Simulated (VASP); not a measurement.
Method: revTPSS meta-GGA, VASP's PBE PAW potentials (set 64) (plane waves; VASP).

A VASP calculation is set up with these files.

INCAR:
```
SYSTEM = Yb
EDIFFG = -0.01   ! ionic stop
LMIXTAU = .True.
IBRION = 2
LCHARG = .False.
ENCUT = 520   ! plane-wave cut-off (eV)
PREC = Accurate
LREAL = .False.   ! projection in real space or not
LMAXMIX = 6
ALGO = Normal
LWAVE = .False.
METAGGA = RTPSS
EDIFF = 1E-6   ! SCF stop (eV)
NSW = 60   ! most ionic steps
LASPH = .True.
NELM = 100
ISIF = 3   ! ions, shape and volume
ISMEAR = 1   ! Methfessel-Paxton
SIGMA = 0.1   ! width (eV)
```

**KPOINTS**
```
K-points
0
G
11 11 11
0 0 0
```

### POSCAR
```
Yb
1.0
  0.0000000000   2.6589750563   2.6589750563
  2.6589750563   0.0000000000   2.6589750563
  2.6589750563   2.6589750563   0.0000000000
Yb
1
Cart
  0.0000000000   2.6589750563   2.6589750563
```

POTCAR, in this order: Yb_2 (PBE.64 set). Program: vasp_std.

The 4f electrons are frozen in the core of the Yb potential as a closed shell, so the 4f levels are missing from the bands.

What does the run give for the energy per atom (σ→0)?

```
Property                       Result
---------------------  --------------
energy per atom (σ→0)  34.216 eV/atom
```

**OSZICAR**
```
...
DAV:   8     0.342208190551E+02   -0.89618E-01   -0.41902E-01   896   0.820E+00    0.298E-01
DAV:   9     0.342176694992E+02   -0.31496E-02   -0.51661E-03  1072   0.706E-01    0.123E-01
DAV:  10     0.342186337799E+02    0.96428E-03   -0.34980E-03   912   0.356E-01    0.399E-02
DAV:  11     0.342170225303E+02   -0.16112E-02   -0.15722E-03  1008   0.294E-01    0.106E-01
DAV:  12     0.342158439003E+02   -0.11786E-02   -0.57449E-04   952   0.168E-01    0.597E-03
DAV:  13     0.342157919929E+02   -0.51907E-04   -0.18665E-05  1080   0.281E-02    0.458E-03
DAV:  14     0.342157919777E+02   -0.15155E-07   -0.51771E-06   992   0.238E-02
   1 F= 0.34215792E+02 E0= 0.34215631E+02  d E =0.342158E+02
```

The zero of the total energy is set by the potential, so its positive sign doesn't mean that the metal is unbound. The crystal is Yb in the fcc structure. It was relaxed first, which changed the volume by -9 %. The start is the result of an earlier pass.
